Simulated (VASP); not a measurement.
Here is the system:

```
BaF2
1.0
    0.00000     3.14151     3.14151
    3.14151     0.00000     3.14151
    3.14151     3.14151     0.00000
Ba F
1 2
Cartesian
  3.14151   6.28301   3.14151
  1.57075   1.57075   1.57075
  4.71226   4.71226   4.71226
```

The numbers are results of PBE GGA, VASP's PBE PAW potentials (set 64) (plane waves; VASP), not measurements. Settings: 600 eV cut-off, 8×8×8 Γ-centred mesh, Gaussian smearing of 0.050 eV, potentials Ba_sv F.

Unless said otherwise, spin-orbit coupling is left out, though it shifts the bands of the heavy elements here.

Each row applies one change to this cell, which was relaxed at other settings and keeps the small stress of the first row; at a fixed cut-off the stress holds a Pulay part, so it need not integrate to ΔE exactly. Stress is in GPa, positive when the cell is compressed; gaps are those on the k-mesh, and 0.00 means metallic.

| change | ΔE (meV/atom) | σxx | σyy | σzz | largest shear component, with its sign (GPa) | largest force (eV/Å) | gap (eV) |
|---|---|---|---|---|---|---|---|
| none | 0.0 | -0.08 | -0.08 | -0.08 | 0.00 | 0.000 | 6.59 |
| shear strain γ_xz = +4.0 % | 3.2 | 0.05 | 0.04 | 0.05 | -1.25 | 0.095 | 6.59 |
| biaxial strain of -1.0 % in the xz plane | 2.1 | 1.22 | 0.73 | 1.22 | 0.00 | 0.000 | 6.67 |
| isotropic strain of -1.0 % | ? | ? | ? | ? | ? | ? | ? |
| atom 2 (F) moved by -0.150 Å along x | 10.2 | 0.21 | 0.18 | 0.18 | 0.94 | 0.411 | 6.55 |
| uniaxial strain of +1.0 % along y | 0.3 | -0.44 | -0.93 | -0.44 | 0.00 | 0.000 | 6.54 |
| shear strain γ_xy = -3.0 % with the ions relaxed | 1.4 | -0.06 | -0.06 | -0.06 | 0.71 | 0.001 | 6.59 |
| atom 3 (F) moved by 0.100 Å along z | ? | ? | ? | ? | ? | ? | ? |
| isotropic strain of +1.5 % | 5.5 | -2.24 | -2.24 | -2.24 | 0.00 | 0.000 | 6.40 |

Some entries are withheld; supply them.

- isotropic strain of -1.0 %, ΔE (meV/atom): 4.0
- isotropic strain of -1.0 %, σxx: 1.67
- isotropic strain of -1.0 %, σyy: 1.67
- isotropic strain of -1.0 %, σzz: 1.67
- isotropic strain of -1.0 %, largest shear component, with its sign (GPa): 0.00
- isotropic strain of -1.0 %, largest force (eV/Å): 0.000
- isotropic strain of -1.0 %, gap (eV): 6.72
- atom 3 (F) moved by 0.100 Å along z, ΔE (meV/atom): 4.5
- atom 3 (F) moved by 0.100 Å along z, σxx: 0.04
- atom 3 (F) moved by 0.100 Å along z, σyy: 0.04
- atom 3 (F) moved by 0.100 Å along z, σzz: 0.05
- atom 3 (F) moved by 0.100 Å along z, largest shear component, with its sign (GPa): 0.62
- atom 3 (F) moved by 0.100 Å along z, largest force (eV/Å): 0.274
- atom 3 (F) moved by 0.100 Å along z, gap (eV): 6.57

Failed runs are left out, and for metals the shear rows, which the mesh's noise covers.

The compound is BaF2 in the fluorite structure.
